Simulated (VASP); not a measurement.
Method: PBEsol GGA, VASP's PBE PAW potentials (set 64) (plane waves; VASP).

VASP ran on this input.

File POSCAR:
```
EuO
1
    0.0000000000     2.4488789181     2.4488789181
    2.4488789181     0.0000000000     2.4488789181
    2.4488789181     2.4488789181     0.0000000000
Eu O
1 1
Direct
  0.0000000000   0.0000000000   0.0000000000
  0.4693737410   0.5306262590   0.5306262590
```

KPOINTS:
```
Automatic
0
Gamma
8 8 8
```

### INCAR
```
NELM=100
ENCUT=600
LCHARG=.FALSE.
PREC=Accurate
LASPH=.TRUE.
SIGMA=0.05   ! width (eV)
LREAL=.FALSE.
ISMEAR=0
SYSTEM=EuO
LWAVE=.FALSE.
EDIFF=1E-7   ! SCF stop (eV)
LMAXMIX=6   ! l cut-off of mixed one-centre charges
GGA=PS   ! PBEsol
ALGO=Normal   ! blocked Davidson
ISIF=2   ! forces and stress, cell fixed
```

POTCAR, in this order: Eu_2 O (PBE.64 set). Program: vasp_std.

The resulting files:

File OUTCAR:
```
 ion  position               nearest neighbor table
   1  0.000  0.000  0.000-   2 2.30   2 2.45   2 2.45   2 2.45   2 2.45   2 2.60
   2  0.469  0.531  0.531-   1 2.30   1 2.45   1 2.45   1 2.45   1 2.45   1 2.60
  LATTYP: Found a face centered cubic cell.
 ALAT       =     4.8977578362
 Subroutine PRICEL returns:
 Original cell was already a primitive cell.
 Subroutine GETGRP returns: Found  8 space group operations
The static configuration has the point symmetry C_4v.
The dynamic configuration has the point symmetry C_4v.
 Subroutine INISYM returns: Found  8 space group operations
 Subroutine IBZKPT returns following result:
 Found     59 irreducible k-points:

 Following reciprocal coordinates:
            Coordinates               Weight
  0.000000  0.000000  0.000000      1.000000
  0.125000  0.000000  0.000000      8.000000
  0.250000  0.000000  0.000000      8.000000
  0.375000  0.000000  0.000000      8.000000
  0.500000  0.000000  0.000000      4.000000
  0.125000  0.125000  0.000000      4.000000
  0.000000  0.125000  0.125000      2.000000
  0.250000  0.125000  0.000000     16.000000
  0.000000  0.250000  0.125000      8.000000
  0.375000  0.125000  0.000000     16.000000
  0.000000  0.375000  0.125000      8.000000
  0.500000  0.125000  0.000000     16.000000
  0.000000  0.500000  0.125000      8.000000
 -0.375000  0.125000  0.000000     16.000000
  0.000000 -0.375000  0.125000      8.000000
 -0.250000  0.125000  0.000000     16.000000
  0.000000 -0.250000  0.125000      8.000000
 -0.125000  0.125000  0.000000      8.000000
  0.000000 -0.125000  0.125000      4.000000
  0.250000  0.250000  0.000000      4.000000
  0.000000  0.250000  0.250000      2.000000
  0.375000  0.250000  0.000000     16.000000
  0.000000  0.375000  0.250000      8.000000
  0.500000  0.250000  0.000000     16.000000
  0.000000  0.500000  0.250000      8.000000
 -0.375000  0.250000  0.000000     16.000000
  0.000000 -0.375000  0.250000      8.000000
 -0.250000  0.250000  0.000000      8.000000
  0.000000 -0.250000  0.250000      4.000000
  0.375000  0.375000  0.000000      4.000000
  0.000000  0.375000  0.375000      2.000000
  0.500000  0.375000  0.000000     16.000000
  0.000000  0.500000  0.375000      8.000000
 -0.375000  0.375000  0.000000      8.000000
  0.000000 -0.375000  0.375000      4.000000
  0.500000  0.500000  0.000000      2.000000
  0.000000  0.500000  0.500000      1.000000
  0.375000  0.250000  0.125000      8.000000
  0.125000  0.375000  0.250000      8.000000
  0.250000  0.125000  0.375000      8.000000
   k-points           NKPTS =     59   k-points in BZ     NKDIM =     59   number of bands    NBANDS=     11
   number of dos      NEDOS =    301   number of ions     NIONS =      2
   total plane-waves  NPLWV =  21952
   dimension x,y,z NGX =    28 NGY =   28 NGZ =   28
   dimension x,y,z NGXF=    56 NGYF=   56 NGZF=   56
   ions per type =               1   1
   PREC   = accura    normal or accurate (medium, high low for compatibility)
   ISTART =      0    job   : 0-new  1-cont  2-samecut
   ICHARG =      2    charge: 1-file 2-atom 10-const
   ISPIN  =      1    spin polarized calculation?
   LNONCOLLINEAR =      F non collinear calculations
   LSORBIT =      F    spin-orbit coupling
   INIWAV =      1    electr: 0-lowe 1-rand  2-diag
   ENCUT  =  600.0 eV  44.10 Ry    6.64 a.u.   6.92  6.92  6.92*2*pi/ulx,y,z
   NELM   =    100;   NELMIN=  2; NELMDL= -5     # of ELM steps
   EDIFF  = 0.1E-06   stopping-criterion for ELM
   LREAL  =      F    real-space projection
   NLSPLINE    = F    spline interpolate recip. space projectors
   LMAXMIX     =    6 max onsite mixed and CHGCAR
...
```

File OSZICAR:
```
       N       E                     dE             d eps       ncg     rms          rms(c)
DAV:   1     0.104561604577E+03    0.10456E+03   -0.69099E+03  1338   0.138E+03
DAV:   2    -0.617491784525E+01   -0.11074E+03   -0.10451E+03  1980   0.350E+02
DAV:   3    -0.156157797416E+02   -0.94409E+01   -0.92857E+01  2043   0.103E+02
DAV:   4    -0.157426157212E+02   -0.12684E+00   -0.12661E+00  2122   0.108E+01
DAV:   5    -0.157433860210E+02   -0.77030E-03   -0.77018E-03  1901   0.647E-01    0.191E+01
DAV:   6    -0.141149987593E+02    0.16284E+01   -0.11299E+01  2082   0.293E+01    0.185E+01
DAV:   7    -0.140289882176E+02    0.86011E-01   -0.48374E-01  2026   0.678E+00    0.110E+01
DAV:   8    -0.140292836528E+02   -0.29544E-03   -0.82912E-02  1949   0.376E+00    0.374E-01
DAV:   9    -0.140290201823E+02    0.26347E-03   -0.24023E-03  1669   0.485E-01    0.161E-01
DAV:  10    -0.140290994161E+02   -0.79234E-04   -0.52873E-04  2026   0.289E-01    0.610E-02
DAV:  11    -0.140291013441E+02   -0.19280E-05   -0.19288E-05  2089   0.576E-02    0.163E-02
DAV:  12    -0.140291028784E+02   -0.15343E-05   -0.25050E-06  1454   0.186E-02    0.194E-03
DAV:  13    -0.140291028893E+02   -0.10852E-07   -0.21180E-07  1624   0.552E-03
   1 F= -.14029103E+02 E0= -.14029103E+02  d E =-.410501E-12
```

File OUTCAR:
```
------------------------ aborting loop because EDIFF is reached ----------------------------------------
  FORCE on cell =-STRESS in cart. coord.  units (eV):
  Direction    XX          YY          ZZ          XY          YZ          ZX
  --------------------------------------------------------------------------------------
  Total        0.6523316     -0.1618378     -0.1618378      0.0000000      0.0000000      0.0000000
  in kB       35.5833676     -8.8279248     -8.8279248      0.0000000      0.0000000      0.0000000
  external PRESSURE =       5.9758393 kB  Pullay stress =       0.0000000 kB
  volume of cell :       29.37
      direct lattice vectors                 reciprocal lattice vectors
     0.000000000  2.448878918  2.448878918    -0.204175060  0.204175060  0.204175060
     2.448878918  0.000000000  2.448878918     0.204175060 -0.204175060  0.204175060
     2.448878918  2.448878918  0.000000000     0.204175060  0.204175060 -0.204175060
 POSITION                                       TOTAL-FORCE (eV/Angst)
 -----------------------------------------------------------------------------------
      0.00000      0.00000      0.00000         0.412175      0.000000      0.000000
      2.59888      2.44888      2.44888        -0.412175      0.000000      0.000000
 -----------------------------------------------------------------------------------
    total drift:                                0.000318     -0.000001     -0.000001
  FREE ENERGIE OF THE ION-ELECTRON SYSTEM (eV)
  ---------------------------------------------------
  free  energy   TOTEN  =       -14.0291028893 eV

  energy  without entropy=      -14.0291028893  energy(sigma->0) =      -14.02910289
```
(Selected blocks of OUTCAR.)

The 4f electrons are frozen in the core of the lanthanide potential, so 4f levels, which can set the real gap, and their magnetism are missing.

The compound is EuO in the rock salt structure. This cell was strained or had an atom moved on purpose.
